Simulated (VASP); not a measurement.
Take Te (trig), against free atoms with fixed spin and no zero-point term, in VASP with PAW potentials, and its cohesive energy.

One run gives 3.32 eV/atom. Which level is it?
A) LDA
B) RPBE
C) PBEsol
D) PBE-D3(BJ)

A, LDA.  The others give 2.85 (PBE-D3(BJ)), 2.03 (RPBE), 2.82 (PBEsol). Each level relaxed its own cell. Under RPBE the chains drift far apart (a = 6.55 Å, against about 4.3 Å for the other three, of which LDA and PBEsol have no dispersion term either), so its value is nearly that of separate chains. The free atom has fractional p occupations in the LDA run and whole ones in the others.

Only levels that ran to the end are used. Left out are those held back, those with too coarse a band path, GW runs whose mesh misses a band edge, hybrids' fits of cells that aren't cubic and levels without matching references; a question may draw on a part of the rest.

The compound is Te in the trig structure.
